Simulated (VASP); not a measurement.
A VASP calculation is set up with these files.

File POSCAR:
```
InAs
1
    0.0000000000     3.0300000000     3.0300000000
    3.0300000000     0.0000000000     3.0300000000
    3.0300000000     3.0300000000     0.0000000000
In As
1 1
Direct
 -0.0115511551   0.0115511551   0.0280528053
  0.2500000000   0.2500000000   0.2500000000
```

**INCAR**
```
SYSTEM = InAs
PREC = Accurate
ENCUT = 400
EDIFF = 1E-6
NELM = 100
ALGO = Normal
LREAL = .FALSE.
LASPH = .TRUE.
ISMEAR = 0
SIGMA = 0.05
GGA = PE
LMAXMIX = 4
LWAVE = .FALSE.
LCHARG = .FALSE.
ISIF = 2
IBRION = 2
NSW = 2
EDIFFG = -0.01
```

File KPOINTS:
```
Automatic mesh
0
Gamma
6 6 6
0 0 0
```

POTCAR, in this order: In_d As (PBE.64 set). Program: vasp_std.

Does this input run properly? What does VASP do?

There is a fault: NSW is too small for the relaxation to finish. The run did not converge; its last values are not results. Against the sound run, the energy per atom (σ→0) goes up by 0.002 eV/atom; the pressure goes up by 0.02 GPa; the band gap increases by 0.08 eV.

**standard output**
```
 POSCAR found type information on POSCAR InAs
 POSCAR found :  2 types and       2 ions
 Reading from existing POTCAR
 Reading from existing POTCAR
 LDA part: xc-table for (Slater+PW92), standard interpolation
 POSCAR, INCAR and KPOINTS ok, starting setup
 WAVECAR not read
 entering main loop
       N       E                     dE             d eps       ncg     rms          rms(c)
DAV:   1     0.102728016584E+03    0.10273E+03   -0.73030E+03  2917   0.126E+03
DAV:   2    -0.560232386116E+00   -0.10329E+03   -0.10041E+03  3092   0.294E+02
DAV:   3    -0.769805434569E+01   -0.71378E+01   -0.70958E+01  3757   0.846E+01
DAV:   4    -0.787491364869E+01   -0.17686E+00   -0.17677E+00  3364   0.153E+01
DAV:   5    -0.788243604934E+01   -0.75224E-02   -0.75221E-02  4209   0.268E+00    0.457E+00
DAV:   6    -0.762089395904E+01    0.26154E+00   -0.46477E-01  4336   0.128E+01    0.257E+00
DAV:   7    -0.759574191062E+01    0.25152E-01   -0.15292E-01  4126   0.384E+00    0.721E-01
DAV:   8    -0.759664960202E+01   -0.90769E-03   -0.14848E-02  3622   0.179E+00    0.224E-01
DAV:   9    -0.759731878911E+01   -0.66919E-03   -0.13476E-03  3478   0.455E-01    0.123E-01
DAV:  10    -0.759744722398E+01   -0.12843E-03   -0.20388E-04  3998   0.203E-01    0.837E-02
DAV:  11    -0.759748891886E+01   -0.41695E-04   -0.14438E-04  3087   0.147E-01    0.633E-02
DAV:  12    -0.759749022121E+01   -0.13023E-05   -0.11681E-05  3135   0.330E-02    0.145E-02
DAV:  13    -0.759749049265E+01   -0.27144E-06   -0.27721E-06  3617   0.107E-02
   1 F= -.75974905E+01 E0= -.75974875E+01  d E =-.759749E+01
 bond charge predicted
       N       E                     dE             d eps       ncg     rms          rms(c)
DAV:   1    -0.761115155631E+01   -0.13661E-01   -0.14420E+01  3332   0.291E+01    0.116E+00
DAV:   2    -0.765829737077E+01   -0.47146E-01   -0.48794E-01  4223   0.676E+00    0.407E-01
DAV:   3    -0.765814285342E+01    0.15452E-03   -0.42674E-03  3713   0.867E-01    0.321E-01
DAV:   4    -0.765806702686E+01    0.75827E-04   -0.69682E-04  3991   0.439E-01    0.143E-01
DAV:   5    -0.765808402447E+01   -0.16998E-04   -0.10702E-04  3848   0.124E-01    0.251E-02
DAV:   6    -0.765808627144E+01   -0.22470E-05   -0.78252E-06  3312   0.270E-02    0.908E-03
DAV:   7    -0.765808648813E+01   -0.21669E-06   -0.51042E-07  1886   0.735E-03
   2 F= -.76580865E+01 E0= -.76580197E+01  d E =-.605960E-01
 trial-energy change:   -0.060596  1 .order   -0.061178   -0.100876   -0.021479
```

OUTCAR:
```
------------------------ aborting loop because EDIFF is reached ----------------------------------------
  FORCE on cell =-STRESS in cart. coord.  units (eV):
  Direction    XX          YY          ZZ          XY          YZ          ZX
  --------------------------------------------------------------------------------------
  Total        1.2584083      1.2618262      1.2611681     -0.1182816      0.2673321      0.0951015
  in kB       36.2388403     36.3372666     36.3183135     -3.4061971      7.6984591      2.7386733
  external PRESSURE =      36.2981401 kB  Pullay stress =       0.0000000 kB
  volume of cell :       55.64
      direct lattice vectors                 reciprocal lattice vectors
     0.000000000  3.030000000  3.030000000    -0.165016502  0.165016502  0.165016502
     3.030000000  0.000000000  3.030000000     0.165016502 -0.165016502  0.165016502
     3.030000000  3.030000000  0.000000000     0.165016502  0.165016502 -0.165016502
  FREE ENERGIE OF THE ION-ELECTRON SYSTEM (eV)
  ---------------------------------------------------
  free  energy   TOTEN  =        -7.6580864881 eV

  energy  without entropy=       -7.6579529560  energy(sigma->0) =       -7.65801972
```
(Selected blocks of OUTCAR.)

To mend it, set NSW = 40.

The mended run (PBE GGA, plane waves, VASP's PBE PAW potentials (set 64)) converges, and its OSZICAR ends with
```
   8 F= -.76625177E+01 E0= -.76623393E+01  d E =-.358475E-04
```

The compound is InAs in the zinc blende structure. In the starting cell atoms are displaced from their ideal sites.
